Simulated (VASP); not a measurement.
Calculation: PBE GGA, VASP's PBE PAW potentials (set 64) (plane waves; VASP).

The input files of a VASP run:

**POSCAR**
```
Zn36O35
1
    9.8517776685     0.0000000000     0.0000000000
   -4.9258888341     8.5318886664     0.0000000000
    0.0000000000     0.0000000000    10.5949139258
Zn O
36 35
Direct
  0.2222027141   0.1113769745   0.2506601933
  0.1117878013   0.2225072940   0.9996379829
  0.2244164290   0.1122751281   0.7494596773
  0.1115585002   0.2226814113   0.5012286176
  0.2221347981   0.4443813525   0.2505392265
  0.1110493201   0.5554017962   0.9996647829
  0.2242845198   0.4455503266   0.7495196593
  0.1110958371   0.5554800588   0.5003314832
  0.2223635692   0.7778238374   0.2505682783
  0.1111083678   0.8891975730   0.9998871491
  0.2223101977   0.7778599214   0.7504393717
  0.1111702110   0.8893914482   0.5003897519
  0.5560870391   0.1113854565   0.2506628682
  0.4454310975   0.2240052319   0.0038021631
  0.5546955641   0.1122236833   0.7493885799
  0.4536666162   0.2402002349   0.4941529835
  0.5556053613   0.4446315400   0.2692380604
  0.4454850726   0.5548688575   0.0037818388
  0.5557988207   0.4446747521   0.7516500034
  0.4532042531   0.5471867940   0.4944188115
  0.5560353635   0.7781464435   0.2506591087
  0.4446732161   0.8891167749   0.9997437919
  0.5547051647   0.7761463811   0.7493844712
  0.4451696285   0.8894411066   0.5003464081
  0.8891232416   0.1111352716   0.2498502239
  0.7775529556   0.2224796496   0.9998017027
  0.8890205372   0.1111646421   0.7507668731
  0.7779982684   0.2225419962   0.5012712377
  0.8889061477   0.4442505007   0.2506718282
  0.7762611927   0.5548278779   0.0039349391
  0.8880414999   0.4453665993   0.7495592883
  0.7611799407   0.5473226692   0.4944714020
  0.8887546572   0.7780152896   0.2506727274
  0.7775849210   0.8883923561   0.9996675041
  0.8881195094   0.7760255886   0.7494852109
  0.7777740678   0.8888028079   0.5011667986
  0.2271066763   0.1147719562   0.4405611233
  0.1115327274   0.2225164077   0.1895617612
  0.2244512773   0.1121442576   0.9393484857
  0.1116763562   0.2225835189   0.6899656397
  0.2268585431   0.4460382268   0.4403960845
  0.1109581618   0.5553008565   0.1899412583
  0.2244179984   0.4456764536   0.9394015360
  0.1109720706   0.5552349409   0.6893314417
  0.2224797464   0.7780747725   0.4397767990
  0.1109903623   0.8891943775   0.1901877697
  0.2222264526   0.7778516333   0.9396129703
  0.1110468308   0.8892800543   0.6893325660
  0.5547778536   0.1146501473   0.4405580251
  0.4472909241   0.2275668376   0.1944381863
  0.5545478732   0.1120959192   0.9393166364
  0.4460883607   0.2252801474   0.6837484354
  0.4471100549   0.5533350509   0.1944373115
  0.5557619987   0.4446137793   0.9395165038
  0.4459856612   0.5543996671   0.6836478659
  0.5544900637   0.7736702015   0.4404339825
  0.4449868212   0.8893137973   0.1900159411
  0.5544520149   0.7758452239   0.9393047999
  0.4449156535   0.8892855179   0.6892706783
  0.8891868711   0.1112135500   0.4397445681
  0.7778940412   0.2224317478   0.1896915660
  0.8890235570   0.1111730206   0.9398906526
  0.7777211999   0.2224717483   0.6899210844
  0.8859702090   0.4457372410   0.4404727056
  0.7728968627   0.5531154060   0.1944983668
  0.8880543200   0.4455621583   0.9394052902
  0.7752297088   0.5542521344   0.6837757556
  0.8858409927   0.7735349881   0.4405332674
  0.7778141655   0.8887430873   0.1895782007
  0.8881044389   0.7758110116   0.9393652982
  0.7776707482   0.8885675341   0.6898364438
```

File KPOINTS:
```
Automatic mesh
0
Gamma
1 1 1
0 0 0
```

**INCAR**
```
ALGO=Fast
EDIFF=1E-6
ENCUT=400
GGA=PE
ISMEAR=0
ISPIN=2
ISYM=0
LASPH=.True.
LCHARG=.False.
LHYPERFINE=.True.
LMAXMIX=4
LORBIT=11
LREAL=Auto
LWAVE=.True.
NELECT=643.0
NELM=100
NELMIN=4
NUPDOWN=1
PREC=Normal
SIGMA=0.05
SYSTEM=Zn36O35
```

POTCAR, in this order: Zn O (PBE.64 set). Program: vasp_gam. Read from the step before: WAVECAR. The INCAR's line for the spin-polarised start is left out here.

What VASP printed:

OSZICAR:
```
       N       E                     dE             d eps       ncg     rms          rms(c)
DAV:   1    -0.310075947625E+03   -0.31008E+03   -0.10490E-05  1764   0.478E-02    0.710E-03
RMM:   2    -0.310075947234E+03    0.39142E-06   -0.60113E-06  1605   0.684E-03    0.215E-03
RMM:   3    -0.310075947239E+03   -0.48021E-08   -0.59847E-07  1100   0.184E-03    0.133E-03
RMM:   4    -0.310075947206E+03    0.33077E-07   -0.17254E-07  1030   0.965E-04
   1 F= -.31007595E+03 E0= -.31007595E+03  d E =-.691075E-16  mag=     1.0000
```

**OUTCAR**
```
------------------------ aborting loop because EDIFF is reached ----------------------------------------
  FORCE on cell =-STRESS in cart. coord.  units (eV):
  Direction    XX          YY          ZZ          XY          YZ          ZX
  --------------------------------------------------------------------------------------
  Total      -15.5391413    -15.7655604    -18.9073918     -0.1943130      0.0208629      0.0097409
  in kB      -27.9563445    -28.3636933    -34.0161370     -0.3495869      0.0375342      0.0175249
  external PRESSURE =     -30.1120583 kB  Pullay stress =       0.0000000 kB
  volume of cell :      890.55
      direct lattice vectors                 reciprocal lattice vectors
     9.851777669  0.000000000  0.000000000     0.101504524  0.058603671  0.000000000
    -4.925888834  8.531888666  0.000000000     0.000000000  0.117207343  0.000000000
     0.000000000  0.000000000 10.594913926     0.000000000  0.000000000  0.094384910
 POSITION                                       TOTAL-FORCE (eV/Angst)
 -----------------------------------------------------------------------------------
      1.64046      0.95026      2.65572        -0.004730      0.000194     -0.003226
      0.00526      1.89841     10.59108         0.001691      0.009236     -0.006695
      1.65785      0.95792      7.94046        -0.004231     -0.006274     -0.002412
      0.00215      1.89989      5.31047        -0.005618     -0.009240      0.003546
     -0.00055      3.79141      2.65444        -0.002418     -0.012926     -0.001167
     -1.64181      4.73863     10.59136         0.003675     -0.003037     -0.007689
      0.01487      3.80139      7.94110        -0.006632      0.000890      0.000634
     -1.64174      4.73929      5.30097         0.007150      0.012398      0.010831
     -1.64080      6.63631      2.65475        -0.002832      0.004572     -0.005346
     -3.28547      7.58653     10.59372        -0.003852     -0.001810     -0.007052
     -1.64150      6.63661      7.95084        -0.002854     -0.000741     -0.006183
     -3.28582      7.58819      5.30159         0.006939      0.003139      0.000980
      4.92977      0.95033      2.65575         0.004343     -0.002844     -0.004032
      3.28486      1.91119      0.04028         0.002245      0.007632      0.017451
      4.91194      0.95748      7.93971         0.006412     -0.003397      0.006940
      3.28622      2.04936      5.23551        -0.005817     -0.025386      0.006354
      3.28349      3.79355      2.85255         0.003864      0.000313      0.027801
      1.65560      4.73408      0.04007        -0.000966     -0.000575      0.017225
      3.28519      3.79392      7.96367        -0.003402      0.003340      0.024447
      1.76949      4.66854      5.23832        -0.017100      0.009156     -0.014508
      1.64487      6.63906      2.65571        -0.005741      0.010522     -0.012708
      0.00113      7.58585     10.59220         0.007993      0.000054     -0.008849
      1.64162      6.62199      7.93966         0.000255      0.003783      0.006568
      0.00442      7.58861      5.30113        -0.016550     -0.004238      0.002173
      8.21200      0.94819      2.64714        -0.002730      0.005230     -0.003748
      6.56437      1.89817     10.59281        -0.001179      0.003896     -0.009631
      8.21085      0.94844      7.95431         0.002802      0.001072     -0.002297
      6.56845      1.89870      5.31093         0.013110     -0.016917      0.000454
      6.56898      3.79030      2.65585         0.009529     -0.010397     -0.012095
      4.91453      4.73373      0.04169         0.001028     -0.000905      0.007915
      6.55496      3.79982      7.94152         0.008014      0.003766     -0.000067
      4.80292      4.66970      5.23888         0.007091     -0.000996     -0.004759
      4.92340      6.63794      2.65586         0.009191      0.009995     -0.006994
      3.28447      7.57966     10.59139        -0.002593     -0.004825     -0.011975
      4.92694      6.62096      7.94073         0.003076      0.006078      0.001922
      3.28431      7.58317      5.30982        -0.001126      0.018747      0.006646
      1.67205      0.97922      4.66771        -0.016817     -0.011694     -0.005241
      0.00270      1.89849      2.00839         0.007106      0.003405     -0.008439
      1.65883      0.95680      9.95232         0.004329     -0.002273     -0.002068
      0.00379      1.89906      7.31013        -0.000307      0.001075      0.003955
      0.03783      3.80555      4.66596        -0.011853     -0.008331      0.000476
     -1.64222      4.73777      2.01241         0.001651     -0.003874     -0.006831
      0.01556      3.80246      9.95288         0.000004      0.005793     -0.004426
     -1.64175      4.73720      7.30341         0.002349      0.003191      0.002481
     -1.64089      6.63845      4.65940        -0.000555      0.000790     -0.007622
     -3.28662      7.58651      2.01502        -0.003777      0.005438     -0.012681
     -1.64229      6.63654      9.95512         0.000935      0.003970      0.000134
     -3.28649      7.58724      7.30342         0.003246     -0.000350      0.003816
      4.90079      0.97818      4.66767         0.007086     -0.007904     -0.006771
      3.28564      1.94157      2.06006        -0.002122     -0.008403      0.013752
      4.91111      0.95639      9.95198        -0.000062     -0.002032     -0.002938
      3.28506      1.92207      7.24426         0.001411      0.004003     -0.014918
      1.67916      4.72099      2.06005        -0.001263     -0.004956      0.011979
      3.28513      3.79340      9.95410         0.000641     -0.001843      0.017797
      1.66284      4.73008      7.24319         0.001107     -0.001418      0.008540
      1.65170      6.60087      4.66636         0.002218      0.003233      0.002346
      0.00325      7.58753      2.01320         0.006373      0.000229     -0.006491
      1.64061      6.61943      9.95185        -0.001010      0.002193     -0.003392
      0.00269      7.58729      7.30276        -0.000598     -0.001076      0.006506
      8.21225      0.94886      4.65906        -0.003960      0.004198     -0.009278
      6.56797      1.89776      2.00977        -0.004880      0.001794     -0.012151
      8.21084      0.94852      9.95806        -0.000873     -0.001301      0.003697
      6.56607      1.89810      7.30965         0.000585      0.000081      0.007548
      6.53273      3.80298      4.66677         0.010911     -0.003346     -0.000180
      4.88982      4.71912      2.06069        -0.008361     -0.006025      0.016595
      6.55412      3.80149      9.95292         0.000276      0.001753     -0.001622
      4.90721      4.72882      7.24455        -0.003350      0.000959      0.000284
      4.91676      6.59971      4.66741         0.004713      0.016460     -0.004010
      3.28500      7.58266      2.00856        -0.005435     -0.003986     -0.011269
      4.92785      6.61913      9.95249         0.001485     -0.000033     -0.000925
      3.28445      7.58116      7.30876         0.000763      0.000777      0.010899
 -----------------------------------------------------------------------------------
    total drift:                               -0.021305     -0.011068      0.088795
  FREE ENERGIE OF THE ION-ELECTRON SYSTEM (eV)
  ---------------------------------------------------
  free  energy   TOTEN  =      -310.0759472058 eV

  energy  without entropy=     -310.0759472058  energy(sigma->0) =     -310.07594721

 total charge

# of ion       s       p       d       tot
------------------------------------------
    1        0.451   0.454   9.891  10.796
    2        0.452   0.451   9.890  10.793
    3        0.450   0.448   9.888  10.786
    4        0.450   0.453   9.890  10.794
    5        0.451   0.455   9.891  10.797
    6        0.451   0.451   9.889  10.791
    7        0.450   0.448   9.888  10.786
    8        0.451   0.442   9.884  10.778
    9        0.453   0.455   9.891  10.799
   10        0.451   0.450   9.889  10.791
   11        0.452   0.453   9.890  10.796
   12        0.451   0.442   9.884  10.776
   13        0.451   0.455   9.891  10.797
...
```
(Selected blocks of OUTCAR.)

At this cut-off the stress carries a Pulay error, which pulls relaxed volumes low. The cell is charged, with a uniform compensating background.  The supercell is sampled at Γ alone, which is coarse: total energies, pressure and levels can be off, energies of defects by several tenths of an eV. The run has a spin-polarised start.

The cell is a supercell of wurtzite ZnO, the stable phase, with one oxygen vacancy in charge state -1. The unpaired electron is spread over the whole cell, not bound at the vacancy.
